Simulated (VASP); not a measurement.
These are PBE GGA, VASP's PBE PAW potentials (set 64) (plane waves; VASP) values and carry that method's errors.

VASP ran on this input.

File POSCAR:
```
CoSn
1
    5.2129900000     0.0000000000     0.0000000000
   -2.6064950000     4.5145820000     0.0000000000
    0.0000000000     0.0000000000     4.1612080000
Co Sn
3 3
Direct
  0.0000000000   0.5000000000   0.0000000000
  0.5000000000   0.0000000000   0.0000000000
  0.5000000000   0.5000000000   0.0000000000
  0.6666670000   0.3333330000   0.5000000000
  0.3333330000   0.6666670000   0.5000000000
  0.0000000000   0.0000000000   0.0000000000
```

**KPOINTS**
```
Automatic mesh
0
Gamma
5 5 6
0 0 0
```

**INCAR**
```
SYSTEM = CoSn
PREC = Accurate
ENCUT = 300
EDIFF = 1E-6
NELM = 100
ALGO = Normal
LREAL = .FALSE.
LASPH = .TRUE.
ISMEAR = -1
SIGMA = 0.1
GGA = PE
LMAXMIX = 4
LWAVE = .FALSE.
LCHARG = .FALSE.
ISIF = 3
IBRION = 2
NSW = 50
EDIFFG = -0.01
```

POTCAR, in this order: Co Sn_d (PBE.64 set). Program: vasp_std.

What VASP printed:

File OSZICAR:
```
...
DAV:  10    -0.332051540544E+02    0.84130E-03   -0.14499E-02  1860   0.104E+00    0.328E-01
DAV:  11    -0.332041624055E+02    0.99165E-03   -0.19849E-03  2230   0.454E-01    0.770E-02
DAV:  12    -0.332042076737E+02   -0.45268E-04   -0.26798E-04  1964   0.120E-01    0.224E-02
DAV:  13    -0.332042114551E+02   -0.37814E-05   -0.29921E-05  2021   0.573E-02    0.875E-03
DAV:  14    -0.332042119126E+02   -0.45754E-06   -0.32056E-06  1492   0.157E-02
   1 F= -.33204212E+02 E0= -.33127167E+02  d E =-.332042E+02
       N       E                     dE             d eps       ncg     rms          rms(c)
DAV:   1    -0.420932763029E+02   -0.88891E+01   -0.15864E+02  1733   0.161E+02    0.232E+01
DAV:   2    -0.529427358827E+02   -0.10849E+02   -0.19983E+02  2109   0.101E+02    0.339E+01
DAV:   3    -0.338934681925E+02    0.19049E+02   -0.85048E+01  2009   0.667E+01    0.701E+00
DAV:   4    -0.333050052161E+02    0.58846E+00   -0.32516E+00  1917   0.172E+01    0.237E+00
DAV:   5    -0.332090542197E+02    0.95951E-01   -0.19316E-01  2215   0.306E+00    0.823E-01
DAV:   6    -0.331998877070E+02    0.91665E-02   -0.19590E-02  1739   0.101E+00    0.524E-01
DAV:   7    -0.331986773234E+02    0.12104E-02   -0.68057E-03  2129   0.751E-01    0.224E-01
DAV:   8    -0.331979697242E+02    0.70760E-03   -0.22680E-03  1767   0.474E-01    0.325E-02
DAV:   9    -0.331979719076E+02   -0.21834E-05   -0.12600E-04  2173   0.801E-02    0.118E-02
DAV:  10    -0.331979749514E+02   -0.30438E-05   -0.62810E-06  1803   0.196E-02    0.345E-03
DAV:  11    -0.331979749089E+02    0.42543E-07   -0.64578E-07  1070   0.638E-03
   2 F= -.33197975E+02 E0= -.33110291E+02  d E =0.623700E-02
       N       E                     dE             d eps       ncg     rms          rms(c)
DAV:   1    -0.357256907797E+02   -0.25277E+01   -0.39327E+01  1749   0.700E+01    0.122E+01
DAV:   2    -0.381703043494E+02   -0.24446E+01   -0.33084E+01  1916   0.534E+01    0.173E+01
DAV:   3    -0.334429712505E+02    0.47273E+01   -0.20593E+01  1907   0.404E+01    0.351E+00
DAV:   4    -0.333254952231E+02    0.11748E+00   -0.13290E+00  1843   0.862E+00    0.161E+00
DAV:   5    -0.333043343065E+02    0.21161E-01   -0.10475E-01  2105   0.274E+00    0.916E-01
DAV:   6    -0.332985985162E+02    0.57358E-02   -0.13572E-02  1740   0.831E-01    0.177E-01
DAV:   7    -0.332982997153E+02    0.29880E-03   -0.24694E-03  2322   0.451E-01    0.507E-02
DAV:   8    -0.332982885386E+02    0.11177E-04   -0.10887E-04  1887   0.868E-02    0.186E-02
DAV:   9    -0.332982842033E+02    0.43354E-05   -0.14971E-05  2203   0.342E-02    0.310E-03
DAV:  10    -0.332982841635E+02    0.39789E-07   -0.14312E-06  1080   0.104E-02
   3 F= -.33298284E+02 E0= -.33216362E+02  d E =-.940723E-01
       N       E                     dE             d eps       ncg     rms          rms(c)
DAV:   1    -0.332990949536E+02   -0.81075E-03   -0.13853E-02  1751   0.139E+00    0.221E-01
DAV:   2    -0.332999111733E+02   -0.81622E-03   -0.10869E-02  1966   0.973E-01    0.310E-01
DAV:   3    -0.332983349084E+02    0.15763E-02   -0.59168E-03  1922   0.721E-01    0.650E-02
DAV:   4    -0.332982718879E+02    0.63021E-04   -0.34973E-04  2018   0.174E-01    0.162E-02
DAV:   5    -0.332982706150E+02    0.12729E-05   -0.22169E-05  1883   0.471E-02    0.658E-03
DAV:   6    -0.332982715557E+02   -0.94067E-06   -0.24715E-06  1375   0.129E-02
   4 F= -.33298272E+02 E0= -.33216448E+02  d E =-.940596E-01
       N       E                     dE             d eps       ncg     rms          rms(c)
DAV:   1    -0.333013571729E+02   -0.30866E-02   -0.85889E-02  1729   0.195E+00    0.310E-01
DAV:   2    -0.332996204160E+02    0.17368E-02   -0.50733E-03  1949   0.990E-01    0.175E-01
DAV:   3    -0.332993054431E+02    0.31497E-03   -0.35738E-03  2227   0.641E-01    0.195E-01
DAV:   4    -0.332987473429E+02    0.55810E-03   -0.21731E-03  2071   0.457E-01    0.266E-02
DAV:   5    -0.332987438741E+02    0.34688E-05   -0.13044E-04  1794   0.141E-01    0.132E-02
DAV:   6    -0.332987442388E+02   -0.36465E-06   -0.14607E-05  2153   0.330E-02    0.616E-03
DAV:   7    -0.332987446491E+02   -0.41036E-06   -0.20255E-06  1056   0.215E-02
   5 F= -.33298745E+02 E0= -.33216149E+02  d E =-.473093E-03
       N       E                     dE             d eps       ncg     rms          rms(c)
DAV:   1    -0.332988290674E+02   -0.84829E-04   -0.23977E-03  1730   0.328E-01    0.520E-02
DAV:   2    -0.332987812582E+02    0.47809E-04   -0.14543E-04  1951   0.183E-01    0.294E-02
DAV:   3    -0.332987726398E+02    0.86184E-05   -0.10084E-04  2227   0.107E-01    0.337E-02
DAV:   4    -0.332987556922E+02    0.16948E-04   -0.62810E-05  2104   0.766E-02    0.445E-03
DAV:   5    -0.332987559482E+02   -0.25604E-06   -0.38534E-06  1470   0.236E-02
   6 F= -.33298756E+02 E0= -.33216025E+02  d E =-.484392E-03
       N       E                     dE             d eps       ncg     rms          rms(c)
DAV:   1    -0.332987599311E+02   -0.42389E-05   -0.13122E-04  1739   0.767E-02    0.125E-02
DAV:   2    -0.332987575525E+02    0.23785E-05   -0.84136E-06  1816   0.448E-02    0.730E-03
DAV:   3    -0.332987571541E+02    0.39840E-06   -0.65163E-06  1611   0.269E-02
   7 F= -.33298757E+02 E0= -.33215957E+02  d E =-.485598E-03
       N       E                     dE             d eps       ncg     rms          rms(c)
DAV:   1    -0.332987690135E+02   -0.11461E-04   -0.51435E-04  1738   0.152E-01    0.247E-02
DAV:   2    -0.332987582486E+02    0.10765E-04   -0.27948E-05  1980   0.794E-02    0.140E-02
DAV:   3    -0.332987555572E+02    0.26913E-05   -0.20272E-05  2053   0.493E-02    0.149E-02
DAV:   4    -0.332987522821E+02    0.32752E-05   -0.13042E-05  1875   0.352E-02    0.204E-03
DAV:   5    -0.332987524357E+02   -0.15359E-06   -0.68988E-07   850   0.108E-02
   8 F= -.33298752E+02 E0= -.33215927E+02  d E =-.480880E-03
       N       E                     dE             d eps       ncg     rms          rms(c)
DAV:   1    -0.332987593483E+02   -0.70662E-05   -0.14227E-04  1730   0.794E-02    0.126E-02
DAV:   2    -0.332987563325E+02    0.30158E-05   -0.83978E-06  1825   0.440E-02    0.710E-03
DAV:   3    -0.332987560355E+02    0.29693E-06   -0.55007E-06  1586   0.257E-02
   9 F= -.33298756E+02 E0= -.33216003E+02  d E =-.484480E-03
       N       E                     dE             d eps       ncg     rms          rms(c)
DAV:   1    -0.333105267727E+02   -0.11770E-01   -0.22083E-01  1804   0.532E+00    0.846E-01
DAV:   2    -0.333214783149E+02   -0.10952E-01   -0.15520E-01  1951   0.384E+00    0.117E+00
DAV:   3    -0.332995235258E+02    0.21955E-01   -0.84507E-02  1921   0.272E+00    0.266E-01
DAV:   4    -0.332983255604E+02    0.11980E-02   -0.49167E-03  2008   0.679E-01    0.584E-02
DAV:   5    -0.332982664900E+02    0.59070E-04   -0.45669E-04  1912   0.225E-01    0.180E-02
DAV:   6    -0.332982519551E+02    0.14535E-04   -0.43224E-05  1859   0.603E-02    0.742E-03
DAV:   7    -0.332982510346E+02    0.92051E-06   -0.38391E-06  1663   0.184E-02
  10 F= -.33298251E+02 E0= -.33214638E+02  d E =0.505001E-03
       N       E                     dE             d eps       ncg     rms          rms(c)
DAV:   1    -0.333063431149E+02   -0.80912E-02   -0.13692E-01  1804   0.417E+00    0.670E-01
DAV:   2    -0.333132075152E+02   -0.68644E-02   -0.96531E-02  1943   0.305E+00    0.919E-01
DAV:   3    -0.332994420780E+02    0.13765E-01   -0.53091E-02  1937   0.217E+00    0.208E-01
DAV:   4    -0.332987318430E+02    0.71024E-03   -0.31255E-03  1961   0.537E-01    0.485E-02
DAV:   5    -0.332987128803E+02    0.18963E-04   -0.29856E-04  1905   0.179E-01    0.177E-02
DAV:   6    -0.332987103902E+02    0.24902E-05   -0.29275E-05  1858   0.503E-02    0.642E-03
DAV:   7    -0.332987108604E+02   -0.47025E-06   -0.32639E-06  1431   0.184E-02
  11 F= -.33298711E+02 E0= -.33215768E+02  d E =0.451751E-04
```

File OUTCAR:
```
------------------------ aborting loop because EDIFF is reached ----------------------------------------
  FORCE on cell =-STRESS in cart. coord.  units (eV):
  Direction    XX          YY          ZZ          XY          YZ          ZX
  --------------------------------------------------------------------------------------
  Total        0.0571194      0.0571194      0.0004828      0.0000000      0.0000000     -0.0000000
  in kB        0.8919085      0.8919086      0.0075382      0.0000000      0.0000000     -0.0000000
  external PRESSURE =       0.5971184 kB  Pullay stress =       0.0000000 kB
  volume of cell :      102.61
      direct lattice vectors                 reciprocal lattice vectors
     5.282282382 -0.000000000 -0.000000000     0.189312106  0.109299389 -0.000000000
    -2.641141191  4.574590972  0.000000000     0.000000000  0.218598779 -0.000000000
     0.000000000  0.000000000  4.246194806     0.000000000 -0.000000000  0.235504975
 POSITION                                       TOTAL-FORCE (eV/Angst)
 -----------------------------------------------------------------------------------
     -1.32057      2.28730      0.00000         0.000000     -0.000000      0.000000
      2.64114     -0.00000     -0.00000         0.000000     -0.000000      0.000000
      1.32057      2.28730      0.00000         0.000000     -0.000000      0.000000
      2.64114      1.52486      2.12310         0.000000      0.000000     -0.000000
     -0.00000      3.04973      2.12310        -0.000000      0.000000      0.000000
      0.00000      0.00000      0.00000         0.000000     -0.000000      0.000000
 -----------------------------------------------------------------------------------
    total drift:                                0.000000      0.000000      0.000000
  FREE ENERGIE OF THE ION-ELECTRON SYSTEM (eV)
  ---------------------------------------------------
  free  energy   TOTEN  =       -33.2987108604 eV

  energy  without entropy=      -33.1328256693  energy(sigma->0) =      -33.21576826

 reached required accuracy - stopping structural energy minimisation
```
(Selected blocks of OUTCAR.)

CONTCAR:
```
CoSn
   1.00000000000000
     5.2822823821039870   -0.0000000000000000   -0.0000000000000000
    -2.6411411910519935    4.5745909723555176    0.0000000000000000
     0.0000000000000000    0.0000000000000000    4.2461948063818475
  Co              Sn
     3     3
Direct
     0.0000000000000000    0.5000000000000000    0.0000000000000000
     0.5000000000000000    0.0000000000000000    0.0000000000000000
     0.5000000000000000    0.5000000000000000    0.0000000000000000
     0.6666669999999968    0.3333330000000032    0.5000000000000000
     0.3333330000000032    0.6666669999999968    0.5000000000000000
     0.0000000000000000    0.0000000000000000    0.0000000000000000
```

OUTCAR:
```
 val. band max:        9.7787329677   @ k =   0.2000   0.2000   0.3333

 cond. band min:       9.8388031687   @ k =   0.2000  -0.0000   0.3333


 Fermi energy:         9.8059816719

 k-point     1 :       0.0000    0.0000    0.0000
  band No.  band energies     occupation
      1     -11.6948      2.00000
      2     -11.5845      2.00000
      3     -11.5845      2.00000
      4     -11.5560      2.00000
      5     -11.5560      2.00000
      6     -11.4569      2.00000
      7     -11.4461      2.00000
      8     -11.4461      2.00000
      9     -11.4373      2.00000
     10     -11.4373      2.00000
     11     -11.4196      2.00000
     12     -11.4196      2.00000
     13     -11.3577      2.00000
     14     -11.3577      2.00000
     15     -11.3019      2.00000
     16      -1.5062      2.00000
     17       3.0502      2.00000
     18       4.6159      2.00000
     19       5.7955      2.00000
     20       5.7956      2.00000
     21       6.4682      2.00000
     22       6.8345      2.00000
     23       7.2278      2.00000
     24       7.2279      2.00000
     25       7.2382      2.00000
     26       7.8107      2.00000
     27       7.8107      2.00000
     28       8.2181      2.00000
     29       8.2182      2.00000
     30       9.3126      1.98570
     31       9.3127      1.98570
     32       9.3297      1.98307
     33       9.3882      1.96979
     34       9.3883      1.96978
     35      10.2564      0.02189
     36      10.3586      0.00793
     37      11.1265      0.00000
     38      11.1265      0.00000
     39      12.6437      0.00000
     40      13.3492      0.00000
     41      14.8645      0.00000

 k-point     2 :       0.2000   -0.0000    0.0000
  band No.  band energies     occupation
      1     -11.6921      2.00000
      2     -11.5873      2.00000
      3     -11.5840      2.00000
      4     -11.5820      2.00000
      5     -11.5727      2.00000
      6     -11.4795      2.00000
      7     -11.4439      2.00000
...
```

At this cut-off the stress carries a Pulay error, which pulls relaxed volumes low. Energy and stress use the plane-wave basis of the starting cell. Unless said otherwise, spin-orbit coupling is left out, though it shifts the bands of the heavy elements here.

The structure comes from a computed database's CoSn entry; how it stands against other phases isn't given here. This run relaxes it. Symmetry was kept, so distortions that lower it aren't found. The run is one of a series of settings (EDIFFG = -0.01, IBRION = 2, ISIF = 3, NSW = 50 against the base run), some of them coarse on purpose. The run is not spin-polarised, so no magnetic state was tried. The electron count is odd and the run is not spin-polarised, which forces a metal.
